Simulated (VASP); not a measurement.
OSZICAR of a VASP run on KCl (rock salt):

OSZICAR:
```
       N       E                     dE             d eps       ncg     rms          rms(c)
DAV:   1     0.107703347298E+03    0.10770E+03   -0.71514E+03   696   0.114E+03
DAV:   2    -0.122802383143E+01   -0.10893E+03   -0.10233E+03   908   0.283E+02
DAV:   3    -0.674586096772E+01   -0.55178E+01   -0.54886E+01   900   0.595E+01
DAV:   4    -0.692154814381E+01   -0.17569E+00   -0.17553E+00  1164   0.955E+00
DAV:   5    -0.692249205342E+01   -0.94391E-03   -0.94386E-03   908   0.783E-01    0.432E+00
DAV:   6    -0.665987477374E+01    0.26262E+00   -0.50246E-01   844   0.423E+00    0.348E+00
DAV:   7    -0.664767702465E+01    0.12198E-01   -0.13932E-01   888   0.238E+00    0.191E+00
DAV:   8    -0.665866796193E+01   -0.10991E-01   -0.19938E-02   952   0.126E+00    0.225E-01
DAV:   9    -0.665899183870E+01   -0.32388E-03   -0.64634E-04   916   0.179E-01    0.108E-01
DAV:  10    -0.665960693559E+01   -0.61510E-03   -0.71834E-04   784   0.203E-01    0.243E-02
DAV:  11    -0.665961096496E+01   -0.40294E-05   -0.13677E-05  1004   0.301E-02    0.545E-03
DAV:  12    -0.665961382895E+01   -0.28640E-05   -0.39337E-06   820   0.167E-02    0.121E-03
DAV:  13    -0.665961396704E+01   -0.13809E-06   -0.31304E-07   928   0.455E-03    0.101E-03
DAV:  14    -0.665961411118E+01   -0.14413E-06   -0.54002E-08   644   0.176E-03    0.452E-04
DAV:  15    -0.665961411852E+01   -0.73476E-08   -0.69109E-09   596   0.830E-04
   1 F= -.49847654E+01 E0= -.49847654E+01  d E =-.498477E+01
```

Problem. Which electronic solver shows in the log?

Solution. It is blocked Davidson (ALGO = Normal, or the opening steps of other solvers). The INCAR had ALGO = Normal.

Problem. Can the final energy be trusted as converged?

Solution. Self-consistency was reached. It stopped with EDIFF = 1E-7, NELM = 100, NSW = 40 and EDIFFG = -0.01 after 1 ionic step (PBE GGA, plane waves, VASP's PBE PAW potentials (set 64)).

The compound is KCl in the rock salt structure. This run starts from a cell already relaxed at 5 GPa and keeps that pressure (PSTRESS = 50). The F in the last line is therefore the enthalpy, which includes the PV term; the energy itself is the -6.6596 eV of the last DAV line.
